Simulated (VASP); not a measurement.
OSZICAR of a VASP run on ZrS2 (1T layered):

File OSZICAR:
```
       N       E                     dE             d eps       ncg     rms          rms(c)
DAV:   1     0.179528314918E+03    0.17953E+03   -0.12132E+04   896   0.138E+03
DAV:   2    -0.852542346203E+01   -0.18805E+03   -0.18555E+03  1216   0.314E+02
DAV:   3    -0.181327101869E+02   -0.96073E+01   -0.95965E+01  1568   0.671E+01
DAV:   4    -0.184052904669E+02   -0.27258E+00   -0.27255E+00  1256   0.909E+00
DAV:   5    -0.184106492923E+02   -0.53588E-02   -0.53587E-02  1456   0.114E+00    0.147E+01
DAV:   6    -0.161426872103E+02    0.22680E+01   -0.10316E+01  1056   0.169E+01    0.770E+00
DAV:   7    -0.160958655112E+02    0.46822E-01   -0.60814E-01  1392   0.484E+00    0.373E+00
DAV:   8    -0.160970531611E+02   -0.11876E-02   -0.99466E-02  1192   0.214E+00    0.648E-01
DAV:   9    -0.160984388328E+02   -0.13857E-02   -0.12129E-02  1296   0.767E-01    0.489E-01
DAV:  10    -0.160987780876E+02   -0.33925E-03   -0.16238E-03  1264   0.310E-01    0.157E-01
DAV:  11    -0.160987763839E+02    0.17037E-05   -0.16287E-04  1144   0.784E-02    0.543E-02
DAV:  12    -0.160987969882E+02   -0.20604E-04   -0.52347E-05  1264   0.517E-02    0.256E-02
DAV:  13    -0.160987970279E+02   -0.39763E-07   -0.14786E-06  1304   0.759E-03    0.150E-02
DAV:  14    -0.160987971338E+02   -0.10593E-06   -0.11793E-06  1200   0.755E-03    0.100E-03
DAV:  15    -0.160987972089E+02   -0.75063E-07   -0.80828E-08   888   0.193E-03
   1 F= -.16098797E+02 E0= -.16098797E+02  d E =-.160988E+02
       N       E                     dE             d eps       ncg     rms          rms(c)
DAV:   1    -0.161256193331E+02   -0.26822E-01   -0.23573E+00   896   0.860E+00    0.122E+00
DAV:   2    -0.161285303985E+02   -0.29111E-02   -0.10589E-01   984   0.205E+00    0.492E-01
DAV:   3    -0.161278052360E+02    0.72516E-03   -0.30351E-03  1456   0.365E-01    0.305E-01
DAV:   4    -0.161274961238E+02    0.30911E-03   -0.28867E-03  1000   0.320E-01    0.714E-02
DAV:   5    -0.161274767822E+02    0.19342E-04   -0.23431E-04  1120   0.997E-02    0.356E-02
DAV:   6    -0.161274628891E+02    0.13893E-04   -0.98690E-05  1040   0.555E-02    0.169E-02
DAV:   7    -0.161274644346E+02   -0.15455E-05   -0.99959E-06  1144   0.204E-02    0.517E-03
DAV:   8    -0.161274642240E+02    0.21063E-06   -0.12886E-06  1024   0.703E-03    0.365E-03
DAV:   9    -0.161274642179E+02    0.60552E-08   -0.20632E-07   840   0.313E-03
   2 F= -.16127464E+02 E0= -.16127464E+02  d E =-.286670E-01
       N       E                     dE             d eps       ncg     rms          rms(c)
DAV:   1    -0.161386468266E+02   -0.11183E-01   -0.36104E+00   896   0.106E+01    0.157E+00
DAV:   2    -0.161428551413E+02   -0.42083E-02   -0.16127E-01   992   0.253E+00    0.626E-01
DAV:   3    -0.161416675815E+02    0.11876E-02   -0.46156E-03  1424   0.452E-01    0.396E-01
DAV:   4    -0.161411839101E+02    0.48367E-03   -0.44333E-03   984   0.396E-01    0.870E-02
DAV:   5    -0.161411532231E+02    0.30687E-04   -0.35822E-04  1112   0.124E-01    0.442E-02
DAV:   6    -0.161411344176E+02    0.18806E-04   -0.15575E-04  1032   0.699E-02    0.217E-02
DAV:   7    -0.161411360968E+02   -0.16792E-05   -0.15449E-05  1152   0.256E-02    0.544E-03
DAV:   8    -0.161411358578E+02    0.23893E-06   -0.19913E-06  1024   0.880E-03    0.331E-03
DAV:   9    -0.161411358607E+02   -0.28383E-08   -0.32308E-07  1080   0.385E-03
   3 F= -.16141136E+02 E0= -.16141136E+02  d E =-.423387E-01
       N       E                     dE             d eps       ncg     rms          rms(c)
DAV:   1    -0.161671107147E+02   -0.25975E-01   -0.11613E+00   896   0.854E+00    0.893E-01
DAV:   2    -0.161497320815E+02    0.17379E-01   -0.72881E-02  1048   0.178E+00    0.444E-01
DAV:   3    -0.161470261430E+02    0.27059E-02   -0.63984E-03  1184   0.529E-01    0.188E-01
DAV:   4    -0.161463147181E+02    0.71142E-03   -0.18584E-03  1240   0.304E-01    0.613E-02
DAV:   5    -0.161462871825E+02    0.27536E-04   -0.22091E-04  1216   0.934E-02    0.272E-02
DAV:   6    -0.161462903989E+02   -0.32165E-05   -0.23888E-05  1192   0.320E-02    0.120E-02
DAV:   7    -0.161462920770E+02   -0.16780E-05   -0.66029E-06  1088   0.166E-02    0.514E-03
DAV:   8    -0.161462923659E+02   -0.28895E-06   -0.38739E-07  1200   0.533E-03    0.224E-03
DAV:   9    -0.161462923581E+02    0.78403E-08   -0.24070E-07   696   0.270E-03
   4 F= -.16146292E+02 E0= -.16146292E+02  d E =-.515650E-02
       N       E                     dE             d eps       ncg     rms          rms(c)
DAV:   1    -0.161581892718E+02   -0.11897E-01   -0.59621E-01   896   0.612E+00    0.639E-01
DAV:   2    -0.161491941232E+02    0.89951E-02   -0.37751E-02  1048   0.128E+00    0.319E-01
DAV:   3    -0.161478073030E+02    0.13868E-02   -0.32728E-03  1192   0.378E-01    0.134E-01
DAV:   4    -0.161474361066E+02    0.37120E-03   -0.95396E-04  1232   0.219E-01    0.446E-02
DAV:   5    -0.161474210306E+02    0.15076E-04   -0.11378E-04  1200   0.674E-02    0.197E-02
DAV:   6    -0.161474226103E+02   -0.15797E-05   -0.12416E-05  1184   0.231E-02    0.860E-03
DAV:   7    -0.161474234610E+02   -0.85069E-06   -0.33814E-06  1072   0.118E-02    0.369E-03
DAV:   8    -0.161474235965E+02   -0.13544E-06   -0.19632E-07   936   0.386E-03    0.161E-03
DAV:   9    -0.161474235827E+02    0.13769E-07   -0.11256E-07   504   0.204E-03
   5 F= -.16147424E+02 E0= -.16147424E+02  d E =-.628772E-02
       N       E                     dE             d eps       ncg     rms          rms(c)
DAV:   1    -0.161474900283E+02   -0.66432E-04   -0.13531E-03   896   0.292E-01    0.302E-02
DAV:   2    -0.161474696495E+02    0.20379E-04   -0.84039E-05  1056   0.605E-02    0.151E-02
DAV:   3    -0.161474665780E+02    0.30715E-05   -0.75083E-06  1200   0.180E-02    0.631E-03
DAV:   4    -0.161474658278E+02    0.75016E-06   -0.20556E-06  1240   0.101E-02    0.217E-03
DAV:   5    -0.161474657731E+02    0.54713E-07   -0.24240E-07   736   0.322E-03
   6 F= -.16147466E+02 E0= -.16147466E+02  d E =-.632991E-02
       N       E                     dE             d eps       ncg     rms          rms(c)
DAV:   1    -0.161474928716E+02   -0.27044E-04   -0.54490E-03   896   0.415E-01    0.543E-02
DAV:   2    -0.161474965693E+02   -0.36977E-05   -0.23811E-04   984   0.984E-02    0.232E-02
DAV:   3    -0.161474949444E+02    0.16249E-05   -0.76856E-06  1392   0.182E-02    0.143E-02
DAV:   4    -0.161474945971E+02    0.34729E-06   -0.53968E-06   992   0.141E-02    0.303E-03
DAV:   5    -0.161474945542E+02    0.42930E-07   -0.44540E-07  1008   0.439E-03
   7 F= -.16147495E+02 E0= -.16147495E+02  d E =-.287811E-04
```

Task: Which electronic solver shows in the log?

Result: It is blocked Davidson (ALGO = Normal, or the opening steps of other solvers). The INCAR had ALGO = Normal.

Task: Can the final energy be trusted as converged?

Result: The calculation finished and met its thresholds. It stopped with EDIFF = 1E-7, NELM = 100, NSW = 30 and EDIFFG = -0.01 after 7 ionic steps (optB86b-vdW, plane waves, VASP's PBE PAW potentials (set 64)).

The compound is ZrS2 in the 1T layered structure. This cell is one point of a volume scan, at 1.06 of the reference volume. Symmetry was kept, so distortions that lower it aren't found.
